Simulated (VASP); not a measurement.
# Hf2Pt3 (P-3m1) in VASP: a series of runs

Hf2Pt3 is run at these levels: PBE; tasks: single point, relaxation of cell and atoms.

Program: VASP 6.6.1. These are calculated values, not measurements. Logs are shortened: lines on timing, memory, paths and dates and some standing lists are left out, and cuts for length are marked.

## (1) The cell of the first run

Symmetry: P-3m1, No. 164, trigonal system. The conventional cell has a = 4.573 Å, b = 4.573 Å, c = 5.568 Å, α = 90.00°, β = 90.00°, γ = 120.00°. Within 3.6 Å of Hf (site symmetry 3m) lie 8 Pt at 2.70 to 2.87 Å and 3 Hf at 3.47 Å. Within 3.8 Å of Pt (site symmetry -3m) lie 6 Hf at 2.87 Å and 6 Pt at 3.14 Å. Within 3.6 Å of Pt (site symmetry 3m) lie 5 Hf at 2.70 to 2.82 Å and 6 Pt at 3.14 to 3.42 Å.

## (2) Single point, PBE

INCAR reads:

```
  PREC = Accurate
  ENCUT = 520
  EDIFF = 1E-6
  ISMEAR = 0
  SIGMA = 0.1
  LREAL = F
  LASPH = T
  NELM = 100
  ALGO = Normal
  ISIF = 2
  LWAVE = F
  LCHARG = F
  GGA = PE
  NBANDS = 33
```

KPOINTS reads:

```
Automatic mesh
0
Gamma
  6 6 4
```

POSCAR reads:

```
Hf2Pt3
1.0
    4.5728500113      0.0000000000      0.0000000000
   -2.2864250057      3.9602042775      0.0000000000
    0.0000000000      0.0000000000      5.5681401502
Hf Pt
2 3
Direct
    0.3333333333      0.6666666667      0.2021423255
    0.6666666667      0.3333333333      0.7978576745
    0.0000000000      0.0000000000      0.0000000000
    0.3333333333      0.6666666667      0.6958542440
    0.6666666667      0.3333333333      0.3041457560
```

Potentials or basis: VASP PAW PBE potentials, release 64 (Hf_pv, Pt).

Run with:

```bash
> cat potpaw_PBE.64/Hf_pv/POTCAR potpaw_PBE.64/Pt/POTCAR > POTCAR
> mpirun -np 1 vasp_std > vasp.out
```

OUTCAR:

```text
PREC = Accurate
   ENCUT = 520
   EDIFF = 1E-6
   ISMEAR = 0
   LREAL = F
   LASPH = T
   NELM = 100
   ISIF = 2
   GGA = PE

 ion  position               nearest neighbor table
   1  0.333  0.667  0.202-   5 2.70   5 2.70   5 2.70   4 2.75   4 2.82   3 2.87   3 2.87   3 2.87
                             2 3.47   2 3.47   2 3.47
   2  0.667  0.333  0.798-   4 2.70   4 2.70   4 2.70   5 2.75   5 2.82   3 2.87   3 2.87   3 2.87
                             1 3.47   1 3.47   1 3.47
   3  0.000  0.000  0.000-   1 2.87   2 2.87   2 2.87   1 2.87   2 2.87   1 2.87   4 3.14   5 3.14
                             5 3.14   4 3.14   4 3.14   5 3.14
   4  0.333  0.667  0.696-   2 2.70   2 2.70   2 2.70   1 2.75   1 2.82   3 3.14   3 3.14   3 3.14
                             5 3.42   5 3.42   5 3.42
   5  0.667  0.333  0.304-   1 2.70   1 2.70   1 2.70   2 2.75   2 2.82   3 3.14   3 3.14   3 3.14
                             4 3.42   4 3.42   4 3.42

  LATTYP: Found a hexagonal cell.
 ALAT       =     4.5728500113
 C/A-ratio  =     1.2176520412

  Lattice vectors:

 A1 = (   4.5728500113,   0.0000000000,   0.0000000000)
 A2 = (  -2.2864250057,   3.9602042775,   0.0000000000)
 A3 = (   0.0000000000,   0.0000000000,   5.5681401502)

Analysis of symmetry for initial positions (statically):
=====================================================================
 Subroutine PRICEL returns:
 Original cell was already a primitive cell.

 Routine SETGRP: Setting up the symmetry group for a
 hexagonal supercell.

 Subroutine GETGRP returns: Found 12 space group operations
 (whereof 12 operations were pure point group operations)
 out of a pool of 24 trial point group operations.

The static configuration has the point symmetry D_3d.

Analysis of symmetry for dynamics (positions and initial velocities):
=====================================================================
 Subroutine PRICEL returns:
 Original cell was already a primitive cell.

 Routine SETGRP: Setting up the symmetry group for a
 hexagonal supercell.

 Subroutine GETGRP returns: Found 12 space group operations
 (whereof 12 operations were pure point group operations)
 out of a pool of 24 trial point group operations.

The dynamic configuration has the point symmetry D_3d.

 Subroutine INISYM returns: Found 12 space group operations
 (whereof 12 operations are pure point group operations),
 and found     1 'primitive' translations

----------------------------------------------------------------------------------------

                                     Primitive cell

  volume of cell :     100.8358

  direct lattice vectors                    reciprocal lattice vectors
     4.572850011  0.000000000  0.000000000     0.218682003  0.126256113  0.000000000
    -2.286425006  3.960204277  0.000000000     0.000000000  0.252512227  0.000000000
     0.000000000  0.000000000  5.568140150     0.000000000  0.000000000  0.179593181

  length of vectors
     4.572850011  4.572850011  5.568140150     0.252512227  0.252512227  0.179593181

  position of ions in fractional coordinates (direct lattice)
     0.333333333  0.666666667  0.202142325
     0.666666667  0.333333333  0.797857675
     0.000000000  0.000000000  0.000000000
     0.333333333  0.666666667  0.695854244
     0.666666667  0.333333333  0.304145756

  ion indices of the primitive-cell ions
   primitive index   ion index
                 1           1
                 2           2
                 3           3
                 4           4
                 5           5

----------------------------------------------------------------------------------------

 KPOINTS: Automatic mesh

Automatic generation of k-mesh.
 Grid dimensions read from file:
 generate k-points for:    6    6    4

 Generating k-lattice:

  Cartesian coordinates                     Fractional coordinates (reciprocal lattice)
     0.036447001  0.021042686  0.000000000     0.166666667 -0.000000000  0.000000000
     0.000000000  0.042085371  0.000000000     0.000000000  0.166666667  0.000000000
     0.000000000  0.000000000  0.044898295     0.000000000  0.000000000  0.250000000

  Length of vectors
     0.042085371  0.042085371  0.044898295

  Shift w.r.t. Gamma in fractional coordinates (k-lattice)
     0.000000000  0.000000000  0.000000000

 Subroutine IBZKPT returns following result:
 ===========================================

 Found     24 irreducible k-points:

 Following reciprocal coordinates:
            Coordinates               Weight
  0.000000  0.000000  0.000000      1.000000
  0.166667  0.000000  0.000000      6.000000
  0.333333  0.000000  0.000000      6.000000
  0.500000  0.000000  0.000000      3.000000
  0.166667  0.166667  0.000000      6.000000
  0.333333  0.166667  0.000000     12.000000
[... 16 lines left out ...]
  0.333333  0.166667  0.500000     12.000000
  0.333333  0.333333  0.500000      2.000000
   k-points           NKPTS =     24   k-points in BZ     NKDIM =     24   number of bands    NBANDS=     33
   number of dos      NEDOS =    301   number of ions     NIONS =      5
   total plane-waves  NPLWV =  54432
   dimension x,y,z NGX =    36 NGY =   36 NGZ =   42
   dimension x,y,z NGXF=    72 NGYF=   72 NGZF=   84
   ions per type =               2   3
   NGX,Y,Z   is equivalent  to a cutoff of  13.09, 13.09, 12.54 a.u.
   NGXF,Y,Z  is equivalent  to a cutoff of  26.18, 26.18, 25.08 a.u.
 SYSTEM =  unknown system
   PREC   = accura    normal or accurate (medium, high low for compatibility)
   ISTART =      0    job   : 0-new  1-cont  2-samecut
   ICHARG =      2    charge: 1-file 2-atom 10-const
   ISPIN  =      1    spin polarized calculation?
   LNONCOLLINEAR =      F non collinear calculations
   LSORBIT =      F    spin-orbit coupling
   LASPH  =      T    aspherical Exc in radial PAW
   ENCUT  =  520.0 eV  38.22 Ry    6.18 a.u.   8.50  8.50 10.35*2*pi/ulx,y,z
   NELM   =    100;   NELMIN=  2; NELMDL= -5     # of ELM steps
   EDIFF  = 0.1E-05   stopping-criterion for ELM
   LREAL  =      F    real-space projection
   EDIFFG = 0.1E-04   stopping-criterion for IOM
   NSW    =      0    number of steps for IOM
   IBRION =     -1    ionic relax: 0-MD 1-quasi-New 2-CG
   NFREE  =      0    steps in history (QN), initial steepest desc. (CG)
   ISIF   =      2    stress and relaxation
   ISYM   =      2    0-nonsym 1-usesym 2-fastsym
   POTIM  = 0.5000    time-step for ionic-motion
   TEBEG  =    0.0;   TEEND  =   0.0 temperature during run
   PSTRESS=    0.0 pullay stress
   NELECT =      50.0000    total number of electrons
   NUPDOWN=      -1.0000    fix difference up-down
   EMIN   =  10.00;   EMAX   =-10.00  energy-range for DOS
   EFERMI =   0.00;   METHOD = LEGACY
   ISMEAR =     0;   SIGMA  =   0.10  broadening in eV -4-tet -1-fermi 0-gaus
   EFERMI_NEDOS =   21; number of points for ismear=-14 and -15
   IALGO  =     38    algorithm
   IMIX   =      4    mixing-type and parameters
     AMIX     =   0.40;   BMIX     =  1.00
     AMIX_MAG =   1.60;   BMIX_MAG =  1.00
  volume/ion in A,a.u.               =      20.17       136.09
  Fermi-wavevector in a.u.,A,eV,Ry     =   1.295766  2.448643 22.844313  1.679010
  Thomas-Fermi vector in A             =   2.427265
   LORBIT       =      0    0 simple, 1 ext, 2 COOP (PROOUT), +10 PAW based schemes
   GGA     = PE    functional components
   LHFCALC =     F    Hartree Fock is set to
   AEXX    =    0.0000 exact exchange contribution
   IVDW    =     0    specifies the selected vdW correction
   LEPSILON=     F    determine dielectric tensor
   LRPA    =     F    only Hartree local field effects (RPA)
 non-spin polarized calculation
 Gauss-broadening in eV      SIGMA  =   0.10
  energy-cutoff  :      520.00
  volume of cell :      100.84
 maximum number of plane-waves:      2775
 NGX is ok and might be reduce to    36
   NGX = 17   NGY = 17   NGZ = 21

 number of electron      49.9999997 magnetization

 Free energy of the ion-electron system (eV)
  ---------------------------------------------------
  ext. energy  EPLUGINS =         0.00000000
  ---------------------------------------------------
  free energy    TOTEN  =       -42.34434617 eV

  energy without entropy =      -42.33176028  energy(sigma->0) =      -42.33805322

 E-fermi :   6.9134     XC(G=0): -11.5905

 val. band max:        6.9066438734   @ k =  -0.1667   0.5000   0.2500
 cond. band min:       6.9489808922   @ k =   0.3333   0.3333   0.2500
 fundamental gap:      0.0423370188
 Fermi energy:         6.9134469394

 k-point     1 :       0.0000    0.0000    0.0000
  band No.  band energies     occupation
      1     -24.4542      2.00000
      2     -24.4014      2.00000
      3     -24.4014      2.00000
      4     -24.3429      2.00000
      5     -24.3354      2.00000
      6     -24.3354      2.00000
[... 25 lines left out ...]
     32       9.9954      0.00000
     33      11.7996      0.00000

 k-point     2 :       0.1667    0.0000    0.0000
  band No.  band energies     occupation
      1     -24.4510      2.00000
      2     -24.4083      2.00000
      3     -24.4017      2.00000
      4     -24.3409      2.00000
      5     -24.3381      2.00000
      6     -24.3339      2.00000
[... 25 lines left out ...]
     32      10.3432      0.00000
     33      11.8557      0.00000

 k-point     3 :       0.3333    0.0000    0.0000
  band No.  band energies     occupation
      1     -24.4438      2.00000
      2     -24.4226      2.00000
      3     -24.4022      2.00000
      4     -24.3444      2.00000
      5     -24.3363      2.00000
      6     -24.3311      2.00000
[... 25 lines left out ...]
     32      10.3207      0.00000
     33      10.9547      0.00000

 k-point     4 :       0.5000    0.0000    0.0000
  band No.  band energies     occupation
      1     -24.4362      2.00000
      2     -24.4341      2.00000
      3     -24.4025      2.00000
      4     -24.3444      2.00000
      5     -24.3368      2.00000
      6     -24.3297      2.00000
[... 673 lines left out ...]
     32       9.8873      0.00000
     33      10.0887      0.00000

 k-point    23 :       0.3333    0.1667    0.5000
  band No.  band energies     occupation
      1     -24.4556      2.00000
      2     -24.4473      2.00000
      3     -24.4067      2.00000
      4     -24.3404      2.00000
      5     -24.3358      2.00000
      6     -24.3286      2.00000
[... 25 lines left out ...]
     32       9.6247      0.00000
     33       9.9633      0.00000

 k-point    24 :       0.3333    0.3333    0.5000
  band No.  band energies     occupation
      1     -24.4513      2.00000
      2     -24.4513      2.00000
      3     -24.4136      2.00000
      4     -24.3367      2.00000
      5     -24.3367      2.00000
      6     -24.3263      2.00000
[... 25 lines left out ...]
     32       9.7104      0.00000
     33      10.1607      0.00000

------------------------ aborting loop because EDIFF is reached ----------------------------------------

  FORCE on cell =-STRESS in cart. coord.  units (eV):
  Direction    XX          YY          ZZ          XY          YZ          ZX
  --------------------------------------------------------------------------------------
  -------------------------------------------------------------------------------------
  Total       -0.6187116     -0.6187116     -0.6480008      0.0000000     -0.0000000     -0.0000000
  in kB       -9.8306926     -9.8306926    -10.2960679      0.0000000     -0.0000000     -0.0000000
  external PRESSURE =      -9.9858177 kB  Pullay stress =       0.0000000 kB

 VOLUME and BASIS-vectors are now :
 -----------------------------------------------------------------------------
  energy-cutoff  :      520.00
  volume of cell :      100.84
      direct lattice vectors                 reciprocal lattice vectors
     4.572850011  0.000000000  0.000000000     0.218682003  0.126256113  0.000000000
    -2.286425006  3.960204277  0.000000000     0.000000000  0.252512227  0.000000000
     0.000000000  0.000000000  5.568140150     0.000000000  0.000000000  0.179593181

 POSITION                                       TOTAL-FORCE (eV/Angst)
 -----------------------------------------------------------------------------------
     -0.00000      2.64014      1.12556        -0.000000     -0.000000     -0.000827
      2.28643      1.32007      4.44258         0.000000      0.000000      0.000827
      0.00000      0.00000      0.00000        -0.000000      0.000000      0.000000
     -0.00000      2.64014      3.87461         0.000000     -0.000000      0.056187
      2.28643      1.32007      1.69353        -0.000000      0.000000     -0.056187
 -----------------------------------------------------------------------------------
    total drift:                                0.000000     -0.000000     -0.000000

  FREE ENERGIE OF THE ION-ELECTRON SYSTEM (eV)
  ---------------------------------------------------
  free  energy   TOTEN  =       -42.3443461700 eV

  energy  without entropy=      -42.3317602754  energy(sigma->0) =      -42.33805322
```

Run time: 1.9 min. Hardware: 1 thread of Intel Xeon Platinum 8259CL at 2.50GHz (Skylake/Cascade Lake), shared host; peak memory 0.25 GiB.

Results:

* Free energy: -42.3443 eV
* Pressure: -1.0 GPa
* Largest force: 0.056 eV/Å
* Band gap on the k mesh: zero (bands 25 and 26 overlap by 1.89 eV)

Forces in eV/Å, atoms in the order of the input:
```
Hf   0.000  0.000 -0.001
Hf   0.000  0.000  0.001
Pt   0.000  0.000  0.000
Pt   0.000  0.000  0.056
Pt   0.000  0.000 -0.056
```

Levels at points of the mesh, in eV from the Fermi level:
| k point | band 21 | band 22 | band 23 | band 24 | band 25 | band 26 | band 27 | band 28 | band 29 | band 30 |
| --- | --- | --- | --- | --- | --- | --- | --- | --- | --- | --- |
| (0.00, 0.00, 0.00) | -2.91 | -2.35 | -2.35 | -1.04 | 0.16 | 0.16 | 1.89 | 1.89 | 2.87 | 2.87 |
| (0.50, 0.00, 0.00) | -2.44 | -2.29 | -1.45 | -0.57 | 0.69 | 0.87 | 0.97 | 1.69 | 1.82 | 2.26 |
| (0.00, 0.00, 0.50) | -2.34 | -1.41 | -1.41 | -1.06 | -1.06 | -1.06 | 1.20 | 1.28 | 1.28 | 3.21 |
| (0.50, 0.00, 0.50) | -2.98 | -2.66 | -2.30 | -2.08 | -0.61 | 0.58 | 0.64 | 0.82 | 1.72 | 1.99 |

Caveat: spin-orbit coupling is left out, which moves the levels of the heavy elements.

## (3) Relaxation of cell and atoms, PBE

This run uses another cell than the first one, of 17.35 Å³/atom.

INCAR reads:

```
SYSTEM = Hf2Pt3
PREC = Accurate ; ENCUT = 600
EDIFF = 1E-7 ; ISMEAR = 0
SIGMA = 0.1 ; LREAL = .FALSE.
LASPH = .TRUE. ; NELM = 100
ALGO = Normal ; ISIF = 3
LWAVE = .FALSE. ; LCHARG = .FALSE.
GGA = PE ; IBRION = 2
NSW = 90 ; EDIFFG = -0.04
```

KPOINTS reads:

```
regular mesh
0
G
  6 6 4
  0 0 0
```

POSCAR reads:

```
Hf2Pt3
1.0
    4.0081688238      0.0000000000      0.0000000000
   -2.0040844119      3.4711760240      0.0000000000
    0.0000000000      0.0000000000      6.2360596167
Hf Pt
2 3
Direct
    0.3333333333      0.6666666667      0.2450000000
    0.6666666667      0.3333333333      0.7550000000
    0.0000000000      0.0000000000      0.0000000000
    0.3333333333      0.6666666667      0.6450000000
    0.6666666667      0.3333333333      0.3550000000
```

Potentials or basis: VASP PAW PBE potentials, release 64 (Hf_pv, Pt).

Run with:

```bash
> cat potpaw_PBE.64/Hf_pv/POTCAR potpaw_PBE.64/Pt/POTCAR > POTCAR
> mpirun -np 1 vasp_std > vasp.out
```

Run time: 40 min. Hardware: 1 thread of Intel Xeon Platinum 8259CL at 2.50GHz (Skylake/Cascade Lake), shared host; peak memory 0.27 GiB.

It converged, with:

```
Free energy                           : -42.3394 eV
Relaxed volume                        : 20.03 Å³/atom
Relaxed cell                          : a = 4.565 Å, b = 4.565 Å, c = 5.550 Å, α = 90.00°, β = 90.00°, γ = 120.00°
Space group after relaxing (to 0.1 Å) : P-3m1 (No. 164)
Pressure after relaxing               : 0.1 GPa
Largest force after relaxing          : 0.036 eV/Å
Band gap on the k mesh                : zero (bands 25 and 26 overlap by 1.91 eV)
```

Forces in eV/Å, atoms in the order of the input:
```
Hf   0.000  0.000  0.036
Hf   0.000  0.000 -0.036
Pt   0.000  0.000  0.000
Pt   0.000  0.000  0.018
Pt   0.000  0.000 -0.018
```

Stress tensor (GPa, compression positive):
```
0.04 0.00 0.00
0.00 0.04 0.00
0.00 0.00 0.16
```

Final structure:
```
CELL_PARAMETERS angstrom
4.56541 0.00000 0.00000
-2.28270 3.95376 0.00000
0.00000 0.00000 5.54959
ATOMIC_POSITIONS crystal
Hf 0.33333 0.66667 0.20182
Hf 0.66667 0.33333 0.79818
Pt 0.00000 0.00000 0.00000
Pt 0.33333 0.66667 0.69625
Pt 0.66667 0.33333 0.30375
```

Levels at points of the mesh, in eV from the Fermi level:
```csv
k point,band 23,band 24,band 25,band 26,band 27,band 28
"(0.00, 0.00, 0.00)",-2.37,-1.04,0.15,0.15,1.90,1.90
"(0.50, 0.00, 0.00)",-1.46,-0.57,0.69,0.87,0.97,1.71
"(0.00, 0.00, 0.50)",-1.42,-1.08,-1.08,-1.08,1.21,1.27
"(0.50, 0.00, 0.50)",-2.31,-2.10,-0.61,0.58,0.63,0.82
```

Caveat: the volume moved by over 15 % at a fixed basis, so the end points are rough; spin-orbit coupling is left out, which moves the levels of the heavy elements.

The gap in the log of VASP goes by the Fermi energy; the results here count the filled bands.